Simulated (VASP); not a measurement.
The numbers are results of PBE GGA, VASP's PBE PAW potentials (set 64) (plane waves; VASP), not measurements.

The input files of a VASP run:

INCAR:
```
SYSTEM = Gd
PREC = Accurate
ENCUT = 480
EDIFF = 1E-7
NELM = 100
ALGO = Normal
LREAL = .FALSE.
LASPH = .TRUE.
ISMEAR = 1
SIGMA = 0.1
GGA = PE
LMAXMIX = 6
LWAVE = .FALSE.
LCHARG = .FALSE.
ISIF = 3
IBRION = 2
NSW = 40
EDIFFG = -0.01
PSTRESS = 200
```

POSCAR:
```
Gd
1
    1.8273845552    -3.1651226744    -0.0000000000
    1.8273845552     3.1651226744     0.0000000000
    0.0000000000    -0.0000000000     5.7100685706
Gd
2
Direct
  0.3333330000   0.6666670000   0.2500000000
  0.6666670000   0.3333330000   0.7500000000
```

### KPOINTS
```
Automatic mesh
0
Gamma
10 10 6
0 0 0
```

POTCAR, in this order: Gd_3 (PBE.64 set). Program: vasp_std.

The 4f electrons are frozen in the core of the lanthanide potential, so 4f levels and their magnetism are missing. The run is not spin-polarised. Energy and stress use the plane-wave basis of the starting cell.

Task: Estimate the energy per atom (σ→0), volume per atom, band gap (on the k-mesh).

Result: 
The energy per atom (σ→0) comes out as -4.124 eV/atom. The band gap (on the k-mesh) is none (metal, semimetal or under 0.01 eV). The volume per atom is 23.82 Å³/atom.

OSZICAR:
```
...
DAV:   2    -0.824786668070E+01    0.19637E-02   -0.42143E-03  1501   0.555E-01    0.150E-01
DAV:   3    -0.824701462985E+01    0.85205E-03   -0.21932E-03  1461   0.385E-01    0.525E-02
DAV:   4    -0.824702695427E+01   -0.12324E-04   -0.10854E-04  1796   0.838E-02    0.417E-02
DAV:   5    -0.824703544739E+01   -0.84931E-05   -0.14071E-05  1704   0.252E-02    0.524E-03
DAV:   6    -0.824703602398E+01   -0.57659E-06   -0.21073E-06  1649   0.106E-02    0.405E-03
DAV:   7    -0.824703567197E+01    0.35201E-06   -0.12353E-07   783   0.317E-03    0.453E-04
DAV:   8    -0.824703569465E+01   -0.22679E-07   -0.18760E-08   728   0.108E-03
  10 F= -.23006721E+01 E0= -.23006830E+01  d E =-.365234E-03
```

The crystal is elemental Gd, held in the hcp structure. This run relaxes it under an external pressure of 20 GPa, where real Gd has already changed to other close-packed stackings. The F and E0 in the last OSZICAR line include the pressure–volume term, which the energy per atom leaves out. Symmetry was kept, so distortions that lower it aren't found.
